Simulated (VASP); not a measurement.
All values below come from LDA (Ceperley-Alder, Perdew-Zunger), VASP's LDA PAW potentials (set 64) (plane waves; VASP).

Input for VASP

### KPOINTS
```
kpoints
0
gamma
6 8 8
0 0 0
```

**INCAR**
```
ALGO = Normal   # blocked Davidson
SYSTEM = Ge
LMAXMIX = 4
PREC = Accurate
IBRION = 2
ISMEAR = 1   # Methfessel-Paxton
ENCUT = 500
LCHARG = .FALSE.
NSW = 30
LASPH = .TRUE.   # aspherical one-centre terms
LATTICE_CONSTRAINTS = .FALSE. .FALSE. .TRUE.
SIGMA = 0.1   # width (eV)
EDIFFG = -0.01
LREAL = .FALSE.   # projection in real space or not
EDIFF = 1E-6   # SCF stop (eV)
ISIF = 3   # ions, shape and volume
NELM = 100   # most electronic steps
LWAVE = .FALSE.
```

**POSCAR**
```
Ge
1.0
  5.7807232582   0.0000000000   0.0000000000
  0.0000000000   4.0960914318   0.0000000000
  0.0000000000   0.0000000000   3.9297832497
Ge
4
Cart
  5.7660889572   0.0000000000   0.0000000000
  1.4598151155   0.0000000000   1.9648916248
  2.8757273281   2.0480457159   1.9648916248
  4.3501767446   2.0480457159   0.0000000000
```

POTCAR, in this order: Ge_d (LDA.64 set). Program: vasp_std.

Output

### OUTCAR
```
 ion  position               nearest neighbor table
   1  0.997  0.000  0.000-   2 2.46   2 2.46   4 2.49   4 2.49
   2  0.253  0.000  0.500-   1 2.46   1 2.46   3 2.49   3 2.49
   3  0.497  0.500  0.500-   4 2.46   4 2.46   2 2.49   2 2.49
   4  0.753  0.500  0.000-   3 2.46   3 2.46   1 2.49   1 2.49
  LATTYP: Found a simple orthorhombic cell.
 ALAT       =     3.9297832497
 B/A-ratio  =     1.0423199376
 C/A-ratio  =     1.4710030785
 Subroutine PRICEL returns following result:
  LATTYP: Found a body centered orthorhombic cell.
 ALAT       =     3.9297832497
 B/A-ratio  =     1.0423199376
 C/A-ratio  =     1.4710030785
 Subroutine GETGRP returns: Found  8 space group operations
The static configuration has the point symmetry C_2v.
 The point group associated with its full space group is D_2h.
The dynamic configuration has the point symmetry C_2v.
 Subroutine INISYM returns: Found  8 space group operations
 Subroutine IBZKPT returns following result:
 Found    100 irreducible k-points:

 Following reciprocal coordinates:
            Coordinates               Weight
  0.000000  0.000000  0.000000      1.000000
  0.166667  0.000000  0.000000      2.000000
  0.333333  0.000000  0.000000      2.000000
  0.500000  0.000000  0.000000      1.000000
  0.000000  0.125000  0.000000      2.000000
  0.166667  0.125000  0.000000      4.000000
  0.333333  0.125000  0.000000      4.000000
  0.500000  0.125000  0.000000      2.000000
  0.000000  0.250000  0.000000      2.000000
  0.166667  0.250000  0.000000      4.000000
  0.333333  0.250000  0.000000      4.000000
  0.500000  0.250000  0.000000      2.000000
  0.000000  0.375000  0.000000      2.000000
  0.166667  0.375000  0.000000      4.000000
  0.333333  0.375000  0.000000      4.000000
  0.500000  0.375000  0.000000      2.000000
...
```

File OSZICAR:
```
       N       E                     dE             d eps       ncg     rms          rms(c)
DAV:   1     0.484226565168E+03    0.48423E+03   -0.28680E+04  7353   0.446E+03
DAV:   2     0.606059035522E+02   -0.42362E+03   -0.41744E+03  6600   0.825E+02
DAV:   3    -0.169758228588E+02   -0.77582E+02   -0.76945E+02  7495   0.212E+02
DAV:   4    -0.209465303662E+02   -0.39707E+01   -0.39562E+01  7384   0.565E+01
DAV:   5    -0.210309394690E+02   -0.84409E-01   -0.84383E-01  7747   0.912E+00    0.449E+00
DAV:   6    -0.208165671401E+02    0.21437E+00   -0.10993E-01  7516   0.245E+00    0.257E+00
DAV:   7    -0.207056874528E+02    0.11088E+00   -0.18672E-01  7067   0.246E+00    0.188E-01
DAV:   8    -0.207071643983E+02   -0.14769E-02   -0.13748E-02  7952   0.111E+00    0.918E-02
DAV:   9    -0.207072961061E+02   -0.13171E-03   -0.36160E-04  7949   0.125E-01    0.335E-02
DAV:  10    -0.207072952387E+02    0.86739E-06   -0.26010E-05  8201   0.554E-02    0.130E-02
DAV:  11    -0.207072953881E+02   -0.14942E-06   -0.60953E-06  5862   0.227E-02
   1 F= -.20707295E+02 E0= -.20707367E+02  d E =-.207073E+02
       N       E                     dE             d eps       ncg     rms          rms(c)
DAV:   1    -0.207073290078E+02   -0.33769E-04   -0.13808E-02  7745   0.861E-01    0.365E-02
DAV:   2    -0.207073343215E+02   -0.53137E-05   -0.34788E-04  7844   0.205E-01    0.215E-02
DAV:   3    -0.207073211958E+02    0.13126E-04   -0.31147E-05  9172   0.750E-02    0.338E-03
DAV:   4    -0.207073217606E+02   -0.56479E-06   -0.10093E-05  6940   0.393E-02    0.211E-03
DAV:   5    -0.207073216863E+02    0.74293E-07   -0.26176E-07  3678   0.711E-03
   2 F= -.20707322E+02 E0= -.20707390E+02  d E =-.262982E-04
       N       E                     dE             d eps       ncg     rms          rms(c)
DAV:   1    -0.207073225425E+02   -0.78196E-06   -0.40725E-04  7736   0.148E-01    0.647E-03
DAV:   2    -0.207073226627E+02   -0.12022E-06   -0.10266E-05  7053   0.357E-02    0.381E-03
DAV:   3    -0.207073222392E+02    0.42357E-06   -0.70262E-07  3561   0.131E-02
   3 F= -.20707322E+02 E0= -.20707392E+02  d E =-.268511E-04
```

### OUTCAR
```
------------------------ aborting loop because EDIFF is reached ----------------------------------------
  FORCE on cell =-STRESS in cart. coord.  units (eV):
  Direction    XX          YY          ZZ          XY          YZ          ZX
  --------------------------------------------------------------------------------------
  Total       -2.2363001     -2.6794365     -0.0073007      0.0000000      0.0000000      0.0000000
  in kB      -38.4988672    -46.1276515     -0.1256854      0.0000000      0.0000000      0.0000000
  external PRESSURE =     -28.2507347 kB  Pullay stress =       0.0000000 kB
  volume of cell :       93.07
      direct lattice vectors                 reciprocal lattice vectors
     5.780723258  0.000000000  0.000000000     0.172988734  0.000000000  0.000000000
     0.000000000  4.096091432  0.000000000     0.000000000  0.244135175  0.000000000
     0.000000000  0.000000000  3.930437409     0.000000000  0.000000000  0.254424609
 POSITION                                       TOTAL-FORCE (eV/Angst)
 -----------------------------------------------------------------------------------
      5.76539      0.00000      0.00000        -0.003620     -0.000000     -0.000000
      1.46052      0.00000      1.96522         0.003620      0.000000      0.000000
      2.87503      2.04805      1.96522        -0.003620      0.000000     -0.000000
      4.35088      2.04805      0.00000         0.003620      0.000000      0.000000
 -----------------------------------------------------------------------------------
    total drift:                                0.000000      0.000000      0.000000
  FREE ENERGIE OF THE ION-ELECTRON SYSTEM (eV)
  ---------------------------------------------------
  free  energy   TOTEN  =       -20.7073222392 eV

  energy  without entropy=      -20.7075300933  energy(sigma->0) =      -20.70739152

 reached required accuracy - stopping structural energy minimisation
```
(Selected blocks of OUTCAR.)

File CONTCAR:
```
Ge
   1.00000000000000
     5.7807232582000001    0.0000000000000000    0.0000000000000000
     0.0000000000000000    4.0960914317999997    0.0000000000000000
     0.0000000000000000    0.0000000000000000    3.9304374089133804
  Ge
     4
Direct
     0.9973470154472195    0.0000000000000000    0.0000000000000000
     0.2526529845527806    0.0000000000000000    0.5000000000000000
     0.4973470154472194    0.5000000000000000    0.5000000000000000
     0.7526529845527805    0.5000000000000000    0.0000000000000000
```

File OUTCAR:
```
 val. band max:        4.3505698483   @ k =   0.0000   0.0000   0.0000

 cond. band min:       4.4564118078   @ k =   0.3333   0.0000   0.3750


 Fermi energy:         4.3873189842

 k-point     1 :       0.0000    0.0000    0.0000
  band No.  band energies     occupation
      1     -20.4859      2.00000
      2     -20.4683      2.00000
      3     -20.4575      2.00000
      4     -20.4392      2.00000
      5     -20.4293      2.00000
      6     -20.4088      2.00000
      7     -20.4057      2.00000
      8     -20.3986      2.00000
      9     -20.3942      2.00000
     10     -20.3040      2.00000
     11     -20.3000      2.00000
     12     -20.2540      2.00000
     13     -20.2345      2.00000
     14     -20.2261      2.00000
     15     -20.2157      2.00000
     16     -20.2028      2.00000
     17     -20.1984      2.00000
     18     -20.1929      2.00000
     19     -20.1684      2.00000
     20     -20.1477      2.00000
     21      -8.1373      2.00000
     22      -4.5182      2.00000
     23      -4.3259      2.00000
     24       1.3307      2.00000
     25       1.8192      2.00000
     26       4.0160      2.00000
     27       4.3397      1.71330
     28       4.3506      1.57788
     29       4.6920     -0.00014
     30       4.9370     -0.00000
     31       5.5855     -0.00000
     32       6.7532      0.00000
     33       7.0980      0.00000

 k-point     2 :       0.1667    0.0000    0.0000
  band No.  band energies     occupation
      1     -20.4842      2.00000
      2     -20.4661      2.00000
      3     -20.4596      2.00000
      4     -20.4446      2.00000
      5     -20.4325      2.00000
      6     -20.4211      2.00000
      7     -20.4020      2.00000
      8     -20.3967      2.00000
      9     -20.3662      2.00000
     10     -20.3284      2.00000
     11     -20.2761      2.00000
     12     -20.2758      2.00000
     13     -20.2326      2.00000
     14     -20.2216      2.00000
     15     -20.2165      2.00000
...
```

The compound is Ge in the diamond structure. This cell is a film held at an in-plane strain of +3 % and +3 %. Symmetry was kept, so distortions that lower it aren't found.
